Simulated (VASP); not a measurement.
# RbS3I (R3m) in VASP: single point with LDA

Aim: the single point of RbS3I with LDA.

Program: VASP 6.6.1. These are calculated values, not measurements. Logs are shortened: lines on timing, memory, paths and dates and some standing lists are left out, and cuts for length are marked.

### 1 The cell of the first run

It takes space group R3m (No. 160, trigonal). Conventional cell: a = 6.937 Å, b = 6.937 Å, c = 10.040 Å, α = 90.00°, β = 90.00°, γ = 120.00°. Rb (site symmetry 3m) has 12 S at 3.45 to 4.35 Å and 6 I at 4.21 to 4.49 Å within 4.5 Å. Within 3.1 Å of I (site symmetry 3m) lie 6 S at 2.36 to 3.06 Å. Within 3.1 Å of S (site symmetry m) lie 2 I at 2.36 to 3.06 Å.

### 2 Single point, LDA

Input file INCAR:

```
ALGO = Normal
EDIFF = 1E-6
ENCUT = 520
GGA = CA
ISIF = 2
ISMEAR = 0
LASPH = True
LCHARG = False
LREAL = False
LWAVE = False
NBANDS = 25
NELM = 60
PREC = Accurate
SIGMA = 0.01
```

Input file KPOINTS:

```
k-points
0
Gamma
  6 6 6
```

Input file POSCAR:

```
RbS3I
1.0
    3.4683816241      2.0024710643      3.3467548262
   -3.4683816241      2.0024710643      3.3467548262
    0.0000000000     -4.0049421286      3.3467548262
Rb I S
1 1 3
Direct
    0.5207239629      0.5207239629      0.5207239629
   -0.0156416615     -0.0156416615     -0.0156416615
    0.0774564465      0.5317048056      0.0774564465
    0.0774564465      0.0774564465      0.5317048056
    0.5317048056      0.0774564465      0.0774564465
```

Potentials or basis: VASP PAW LDA potentials, release 64 (Rb_sv, I, S).

On the command line:

```
$ cat potpaw_LDA.64/Rb_sv/POTCAR potpaw_LDA.64/I/POTCAR potpaw_LDA.64/S/POTCAR > POTCAR
$ mpirun -np 1 vasp_std > vasp.out
```

OUTCAR:

```text
EDIFF = 1E-6
   ENCUT = 520
   GGA = CA
   ISIF = 2
   ISMEAR = 0
   LASPH = True
   LREAL = False
   NELM = 60
   PREC = Accurate

 ion  position               nearest neighbor table
   1  0.521  0.521  0.521-   4 3.45   3 3.45   5 3.45   5 3.50   3 3.50   5 3.50   3 3.50   4 3.50
                             4 3.50   2 4.21   2 4.21   2 4.21   2 4.49   2 4.49   2 4.49   2 4.66
   2  0.984  0.984  0.984-   4 2.36   3 2.36   5 2.36   4 3.06   5 3.06   3 3.06   1 4.21   1 4.21
                             1 4.21   1 4.49   1 4.49   1 4.49   1 4.66
   3  0.077  0.532  0.077-   2 2.36   2 3.06   1 3.45   1 3.50   1 3.50
   4  0.077  0.077  0.532-   2 2.36   2 3.06   1 3.45   1 3.50   1 3.50
   5  0.532  0.077  0.077-   2 2.36   2 3.06   1 3.45   1 3.50   1 3.50

  LATTYP: Found a trigonal (rhomboedric) cell.
 ALAT       =     5.2192268892
 COS(alpha) =     0.1167749150

  Lattice vectors:

 A1 = (   3.4683816241,   2.0024710643,   3.3467548262)
 A2 = (  -3.4683816241,   2.0024710643,   3.3467548262)
 A3 = (   0.0000000000,  -4.0049421286,   3.3467548262)

Analysis of symmetry for initial positions (statically):
=====================================================================
 Subroutine PRICEL returns:
 Original cell was already a primitive cell.

 Routine SETGRP: Setting up the symmetry group for a
 trigonal (rhombohedral) supercell.

 Subroutine GETGRP returns: Found  6 space group operations
 (whereof  6 operations were pure point group operations)
 out of a pool of 12 trial point group operations.

The static configuration has the point symmetry C_3v.

Analysis of symmetry for dynamics (positions and initial velocities):
=====================================================================
 Subroutine PRICEL returns:
 Original cell was already a primitive cell.

 Routine SETGRP: Setting up the symmetry group for a
 trigonal (rhombohedral) supercell.

 Subroutine GETGRP returns: Found  6 space group operations
 (whereof  6 operations were pure point group operations)
 out of a pool of 12 trial point group operations.

The dynamic configuration has the point symmetry C_3v.

 Subroutine INISYM returns: Found  6 space group operations
 (whereof  6 operations are pure point group operations),
 and found     1 'primitive' translations

----------------------------------------------------------------------------------------

                                     Primitive cell

  volume of cell :     139.4660

  direct lattice vectors                    reciprocal lattice vectors
     3.468381624  2.002471064  3.346754826     0.144159454  0.083230499  0.099598970
    -3.468381624  2.002471064  3.346754826    -0.144159454  0.083230499  0.099598970
     0.000000000 -4.004942129  3.346754826     0.000000000 -0.166460999  0.099598970

  length of vectors
     5.219226889  5.219226889  5.219226889     0.193982522  0.193982522  0.193982522

  position of ions in fractional coordinates (direct lattice)
     0.520723963  0.520723963  0.520723963
     0.984358339  0.984358339  0.984358339
     0.077456447  0.531704806  0.077456447
     0.077456447  0.077456447  0.531704806
     0.531704806  0.077456447  0.077456447

  ion indices of the primitive-cell ions
   primitive index   ion index
                 1           1
                 2           2
                 3           3
                 4           4
                 5           5

----------------------------------------------------------------------------------------

 KPOINTS: k-points

Automatic generation of k-mesh.
 Grid dimensions read from file:
 generate k-points for:    6    6    6

 Generating k-lattice:

  Cartesian coordinates                     Fractional coordinates (reciprocal lattice)
     0.024026576  0.013871750  0.016599828     0.166666667  0.000000000  0.000000000
    -0.024026576  0.013871750  0.016599828     0.000000000  0.166666667  0.000000000
     0.000000000 -0.027743500  0.016599828     0.000000000  0.000000000  0.166666667

  Length of vectors
     0.032330420  0.032330420  0.032330420

  Shift w.r.t. Gamma in fractional coordinates (k-lattice)
     0.000000000  0.000000000  0.000000000

 Subroutine IBZKPT returns following result:
 ===========================================

 Found     32 irreducible k-points:

 Following reciprocal coordinates:
            Coordinates               Weight
  0.000000  0.000000  0.000000      1.000000
  0.166667  0.000000 -0.000000      6.000000
  0.333333  0.000000 -0.000000      6.000000
  0.500000  0.000000  0.000000      3.000000
  0.166667  0.166667 -0.000000      6.000000
  0.333333  0.166667  0.000000     12.000000
[... 16 lines left out ...]
  0.500000  0.500000  0.166667      6.000000
 -0.333333  0.500000  0.166667     12.000000
 [... further k-points ...]
   k-points           NKPTS =     32   k-points in BZ     NKDIM =     32   number of bands    NBANDS=     25
   number of dos      NEDOS =    301   number of ions     NIONS =      5
   total plane-waves  NPLWV =  64000
   dimension x,y,z NGX =    40 NGY =   40 NGZ =   40
   dimension x,y,z NGXF=    80 NGYF=   80 NGZF=   80
   ions per type =               1   1   3
   NGX,Y,Z   is equivalent  to a cutoff of  12.74, 12.74, 12.74 a.u.
   NGXF,Y,Z  is equivalent  to a cutoff of  25.48, 25.48, 25.48 a.u.
 SYSTEM =  unknown system
   PREC   = accura    normal or accurate (medium, high low for compatibility)
   ISTART =      0    job   : 0-new  1-cont  2-samecut
   ICHARG =      2    charge: 1-file 2-atom 10-const
   ISPIN  =      1    spin polarized calculation?
   LNONCOLLINEAR =      F non collinear calculations
   LSORBIT =      F    spin-orbit coupling
   LASPH  =      T    aspherical Exc in radial PAW
   ENCUT  =  520.0 eV  38.22 Ry    6.18 a.u.   9.70  9.70  9.70*2*pi/ulx,y,z
   NELM   =     60;   NELMIN=  2; NELMDL= -5     # of ELM steps
   EDIFF  = 0.1E-05   stopping-criterion for ELM
   LREAL  =      F    real-space projection
   EDIFFG = 0.1E-04   stopping-criterion for IOM
   NSW    =      0    number of steps for IOM
   IBRION =     -1    ionic relax: 0-MD 1-quasi-New 2-CG
   NFREE  =      0    steps in history (QN), initial steepest desc. (CG)
   ISIF   =      2    stress and relaxation
   ISYM   =      2    0-nonsym 1-usesym 2-fastsym
   POTIM  = 0.5000    time-step for ionic-motion
   TEBEG  =    0.0;   TEEND  =   0.0 temperature during run
   PSTRESS=    0.0 pullay stress
   NELECT =      34.0000    total number of electrons
   NUPDOWN=      -1.0000    fix difference up-down
   EMIN   =  10.00;   EMAX   =-10.00  energy-range for DOS
   EFERMI =   0.00;   METHOD = LEGACY
   ISMEAR =     0;   SIGMA  =   0.01  broadening in eV -4-tet -1-fermi 0-gaus
   EFERMI_NEDOS =   21; number of points for ismear=-14 and -15
   IALGO  =     38    algorithm
   IMIX   =      4    mixing-type and parameters
     AMIX     =   0.40;   BMIX     =  1.00
     AMIX_MAG =   1.60;   BMIX_MAG =  1.00
  volume/ion in A,a.u.               =      27.89       188.23
  Fermi-wavevector in a.u.,A,eV,Ry     =   1.022692  1.932608 14.230331  1.045900
  Thomas-Fermi vector in A             =   2.156386
   LORBIT       =      0    0 simple, 1 ext, 2 COOP (PROOUT), +10 PAW based schemes
   GGA     = CA    functional components
   LHFCALC =     F    Hartree Fock is set to
   AEXX    =    0.0000 exact exchange contribution
   IVDW    =     0    specifies the selected vdW correction
   LEPSILON=     F    determine dielectric tensor
   LRPA    =     F    only Hartree local field effects (RPA)
 non-spin polarized calculation
 Gauss-broadening in eV      SIGMA  =   0.01
  energy-cutoff  :      520.00
  volume of cell :      139.47
 maximum number of plane-waves:      3798
   NGX = 19   NGY = 19   NGZ = 19

 number of electron      33.9999999 magnetization

 Free energy of the ion-electron system (eV)
  ---------------------------------------------------
  ext. energy  EPLUGINS =         0.00000000
  ---------------------------------------------------
  free energy    TOTEN  =       -17.19578033 eV

  energy without entropy =      -17.19578033  energy(sigma->0) =      -17.19578033

 E-fermi :   2.6558     XC(G=0):  -9.0293

 val. band max:        2.6054722422   @ k =   0.5000   0.5000   0.3333
 cond. band min:       2.7389114961   @ k =   0.5000   0.5000   0.5000
 fundamental gap:      0.1334392540
 Fermi energy:         2.6557647154

 k-point     1 :       0.0000    0.0000    0.0000
  band No.  band energies     occupation
      1     -22.7551      2.00000
      2     -13.7382      2.00000
      3      -9.0644      2.00000
      4      -9.0644      2.00000
      5      -7.5014      2.00000
      6      -6.9796      2.00000
[... 17 lines left out ...]
     24       9.0690      0.00000
     25       9.0691      0.00000

 k-point     2 :       0.1667    0.0000   -0.0000
  band No.  band energies     occupation
      1     -22.7547      2.00000
      2     -13.7023      2.00000
      3      -9.2806      2.00000
      4      -9.0625      2.00000
      5      -7.4565      2.00000
      6      -6.9745      2.00000
[... 17 lines left out ...]
     24       8.8188      0.00000
     25       9.2711      0.00000

 k-point     3 :       0.3333    0.0000   -0.0000
  band No.  band energies     occupation
      1     -22.7539      2.00000
      2     -13.6258      2.00000
      3      -9.6449      2.00000
      4      -9.0585      2.00000
      5      -7.4562      2.00000
      6      -6.9643      2.00000
[... 17 lines left out ...]
     24       8.9189      0.00000
     25       9.7579      0.00000

 k-point     4 :       0.5000    0.0000    0.0000
  band No.  band energies     occupation
      1     -22.7535      2.00000
      2     -13.5849      2.00000
      3      -9.8076      2.00000
      4      -9.0566      2.00000
      5      -7.4755      2.00000
      6      -6.9656      2.00000
[... 17 lines left out ...]
     24       9.3024      0.00000
     25       9.7484      0.00000

 k-point     5 :       0.1667    0.1667   -0.0000
  band No.  band energies     occupation
      1     -22.7543      2.00000
      2     -13.6699      2.00000
      3      -9.2425      2.00000
      4      -9.2006      2.00000
      5      -7.5504      2.00000
      6      -6.9683      2.00000
[... 17 lines left out ...]
     24       8.8937      0.00000
     25       9.1008      0.00000

 k-point     6 :       0.3333    0.1667    0.0000
  band No.  band energies     occupation
      1     -22.7536      2.00000
      2     -13.5936      2.00000
      3      -9.5928      2.00000
      4      -9.1871      2.00000
      5      -7.5588      2.00000
      6      -6.9664      2.00000
[... 17 lines left out ...]
     24       9.1019      0.00000
     25       9.6047      0.00000
[... 393 lines left out ...]
 k-point    21 :      -0.3333    0.3333    0.1667
  band No.  band energies     occupation
      1     -22.7525      2.00000
      2     -13.4743      2.00000
      3      -9.8340      2.00000
      4      -9.3255      2.00000
      5      -7.7267      2.00000
      6      -6.9833      2.00000
[... 17 lines left out ...]
     24       9.5045      0.00000
     25      10.1243      0.00000

 k-point    22 :      -0.1667    0.3333    0.1667
  band No.  band energies     occupation
      1     -22.7532      2.00000
      2     -13.5492      2.00000
      3      -9.7343      2.00000
      4      -9.2703      2.00000
      5      -7.4905      2.00000
      6      -6.9787      2.00000
[... 17 lines left out ...]
     24       9.4498      0.00000
     25       9.9694      0.00000

 k-point    23 :       0.5000    0.5000    0.1667
  band No.  band energies     occupation
      1     -22.7519      2.00000
      2     -13.4002      2.00000
      3      -9.7788      2.00000
      4      -9.5265      2.00000
      5      -7.9072      2.00000
      6      -6.9885      2.00000
[... 17 lines left out ...]
     24       9.5100      0.00000
     25      10.0495      0.00000

 k-point    24 :      -0.3333    0.5000    0.1667
  band No.  band energies     occupation
      1     -22.7522      2.00000
      2     -13.4335      2.00000
      3      -9.8563      2.00000
      4      -9.4346      2.00000
      5      -7.7404      2.00000
      6      -6.9924      2.00000
[... 17 lines left out ...]
     24       9.5181      0.00000
     25      10.0393      0.00000

 [... further k-points ...]

------------------------ aborting loop because EDIFF is reached ----------------------------------------

  FORCE on cell =-STRESS in cart. coord.  units (eV):
  Direction    XX          YY          ZZ          XY          YZ          ZX
  --------------------------------------------------------------------------------------
  -------------------------------------------------------------------------------------
  Total       -0.3367279     -0.3367279     -0.2499015      0.0000000      0.0000000      0.0000000
  in kB       -3.8683111     -3.8683111     -2.8708548      0.0000000      0.0000000      0.0000000
  external PRESSURE =      -3.5358257 kB  Pullay stress =       0.0000000 kB

 VOLUME and BASIS-vectors are now :
 -----------------------------------------------------------------------------
  energy-cutoff  :      520.00
  volume of cell :      139.47
      direct lattice vectors                 reciprocal lattice vectors
     3.468381624  2.002471064  3.346754826     0.144159454  0.083230499  0.099598970
    -3.468381624  2.002471064  3.346754826    -0.144159454  0.083230499  0.099598970
     0.000000000 -4.004942129  3.346754826     0.000000000 -0.166460999  0.099598970

 POSITION                                       TOTAL-FORCE (eV/Angst)
 -----------------------------------------------------------------------------------
      0.00000      0.00000      5.22821         0.000000      0.000000      0.003706
      0.00000      0.00000      9.88322         0.000000      0.000000     -0.039308
     -1.57551      0.90962      2.29794        -0.056577      0.032664      0.011867
      0.00000     -1.81924      2.29794         0.000000     -0.065329      0.011867
      1.57551      0.90962      2.29794         0.056577      0.032664      0.011867
 -----------------------------------------------------------------------------------
    total drift:                               -0.000000     -0.000000     -0.000036

  FREE ENERGIE OF THE ION-ELECTRON SYSTEM (eV)
  ---------------------------------------------------
  free  energy   TOTEN  =       -17.1957803255 eV

  energy  without entropy=      -17.1957803255  energy(sigma->0) =      -17.19578033
```

Run time: 43 s. Hardware: 1 thread of Intel Xeon 6975P-C (Granite Rapids), shared host; peak memory 0.26 GiB.

What came out:

```
Free energy            : -17.1958 eV
Pressure               : -0.4 GPa
Largest force          : 0.066 eV/Å
Band gap on the k mesh : 0.13 eV, indirect (least direct gap 0.16 eV)
```

Forces in eV/Å, atoms in the order of the input:
```
Rb   0.000  0.000  0.004
I    0.000  0.000 -0.039
S   -0.057  0.033  0.012
S    0.000 -0.065  0.012
S    0.057  0.033  0.012
```

Caveat: spin-orbit coupling is left out, which moves the levels of the heavy elements. A k mesh can miss the band edges.
